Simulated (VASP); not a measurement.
Computed with PBEsol GGA, VASP's PBE PAW potentials (set 64) (plane waves; VASP).

Input for VASP

### INCAR
```
! general
SYSTEM   =  SnS
PREC     =  Accurate
ENCUT    =  300
LREAL    =  .False.
LASPH    =  .True.

! electronic loop
EDIFF    =  1E-6
NELM     =  100
ALGO     =  Normal
LMAXMIX  =  4

! smearing
ISMEAR   =  -1
SIGMA    =  0.05

! functional
GGA      =  PS

! ions
ISIF     =  2

! output
LWAVE    =  .False.
LCHARG   =  .False.
```

### KPOINTS
```
Automatic mesh
0
Gamma
6 6 6
0 0 0
```

**POSCAR**
```
SnS
6.2389350
  0.3276201788  -0.9448094907   0.0000000000
  0.3276201788   0.9448094907   0.0000000000
  0.0000000000   0.0000000000   0.6552211235
Sn S
2 2
Cartesian
  0.3276201788  -0.7025225449   0.4914158426
  0.3276201788   0.7025225449   0.1638052809
  0.3276201788  -0.2907556727   0.4914158426
  0.3276201788   0.2907556727   0.1638052809
```

POTCAR, in this order: Sn_d S (PBE.64 set). Program: vasp_std.

Output of the run:

File OSZICAR:
```
       N       E                     dE             d eps       ncg     rms          rms(c)
DAV:   1     0.296340131145E+03    0.29634E+03   -0.15064E+04  2536   0.158E+03
DAV:   2     0.148418484598E+02   -0.28150E+03   -0.27786E+03  2744   0.412E+02
DAV:   3    -0.186425165495E+02   -0.33484E+02   -0.33243E+02  3096   0.144E+02
DAV:   4    -0.196675890118E+02   -0.10251E+01   -0.10244E+01  2920   0.283E+01
DAV:   5    -0.197013921382E+02   -0.33803E-01   -0.33800E-01  3576   0.467E+00    0.764E+00
DAV:   6    -0.191137003547E+02    0.58769E+00   -0.19968E+00  3248   0.814E+00    0.519E+00
DAV:   7    -0.191057397835E+02    0.79606E-02   -0.33703E-01  3320   0.284E+00    0.220E+00
DAV:   8    -0.191020926835E+02    0.36471E-02   -0.39214E-02  3296   0.146E+00    0.273E-01
DAV:   9    -0.191016637261E+02    0.42896E-03   -0.58439E-03  3328   0.496E-01    0.104E-01
DAV:  10    -0.191017182930E+02   -0.54567E-04   -0.43111E-04  2952   0.124E-01    0.566E-02
DAV:  11    -0.191017369936E+02   -0.18701E-04   -0.80861E-05  3808   0.620E-02    0.156E-02
DAV:  12    -0.191017372136E+02   -0.22002E-06   -0.56384E-06  2568   0.136E-02
   1 F= -.19101737E+02 E0= -.19101618E+02  d E =-.238099E-03
```

File OUTCAR:
```
------------------------ aborting loop because EDIFF is reached ----------------------------------------
  FORCE on cell =-STRESS in cart. coord.  units (eV):
  Direction    XX          YY          ZZ          XY          YZ          ZX
  --------------------------------------------------------------------------------------
  Total       -1.4174106     -0.9434538     -1.4076210      0.0000000      0.0000000      0.0000000
  in kB      -23.0537775    -15.3450064    -22.8945529      0.0000000      0.0000000      0.0000000
  external PRESSURE =     -20.4311122 kB  Pullay stress =       0.0000000 kB
  volume of cell :       98.51
      direct lattice vectors                 reciprocal lattice vectors
     2.044001000 -5.894605000  0.000000000     0.244618276 -0.084823326  0.000000000
     2.044001000  5.894605000  0.000000000     0.244618276  0.084823326  0.000000000
     0.000000000  0.000000000  4.087882000     0.000000000  0.000000000  0.244625456
  FREE ENERGIE OF THE ION-ELECTRON SYSTEM (eV)
  ---------------------------------------------------
  free  energy   TOTEN  =       -19.1017372136 eV

  energy  without entropy=      -19.1014991143  energy(sigma->0) =      -19.10161816
```
(Selected blocks of OUTCAR.)

### OUTCAR
```
 val. band max:        5.9551269699   @ k =   0.5000   0.5000   0.3333

 cond. band min:       6.2808491626   @ k =   0.5000   0.5000   0.0000


 Fermi energy:         6.1397923313

 k-point     1 :       0.0000    0.0000    0.0000
  band No.  band energies     occupation
      1     -15.2739      2.00000
      2     -15.2693      2.00000
      3     -15.2514      2.00000
      4     -15.2493      2.00000
      5     -15.2382      2.00000
      6     -15.2229      2.00000
      7     -15.2084      2.00000
      8     -15.1963      2.00000
      9     -15.1911      2.00000
     10     -15.1663      2.00000
     11      -7.8915      2.00000
     12      -6.0802      2.00000
     13      -0.2547      2.00000
     14       0.5710      2.00000
     15       1.2526      2.00000
     16       2.2315      2.00000
     17       2.4734      2.00000
     18       3.5749      2.00000
     19       3.9377      2.00000
     20       5.4158      2.00000
     21       9.4399      0.00000
     22      10.0203      0.00000
     23      10.1540      0.00000
     24      10.9054      0.00000

 k-point     2 :       0.1667   -0.0000    0.0000
  band No.  band energies     occupation
      1     -15.2705      2.00000
      2     -15.2653      2.00000
      3     -15.2547      2.00000
      4     -15.2520      2.00000
      5     -15.2327      2.00000
      6     -15.2201      2.00000
      7     -15.2089      2.00000
      8     -15.1983      2.00000
      9     -15.1910      2.00000
     10     -15.1677      2.00000
     11      -7.7211      2.00000
     12      -6.1030      2.00000
     13      -0.8373      2.00000
     14       0.2649      2.00000
     15       1.0890      2.00000
     16       2.4627      2.00000
     17       2.8828      2.00000
     18       4.0392      2.00000
     19       4.4147      2.00000
     20       5.3434      2.00000
     21       8.3655      0.00000
     22       9.6989      0.00000
     23       9.8669      0.00000
     24      10.3509      0.00000
...
```

At this cut-off the stress carries a Pulay error, which pulls relaxed volumes low. Unless said otherwise, spin-orbit coupling is left out, though it shifts the bands of the heavy elements here.

The structure comes from a computed database's SnS entry; how it stands against other phases isn't given here. The cell was not relaxed at this level, and its volume differs by -5.9 % from the start's.
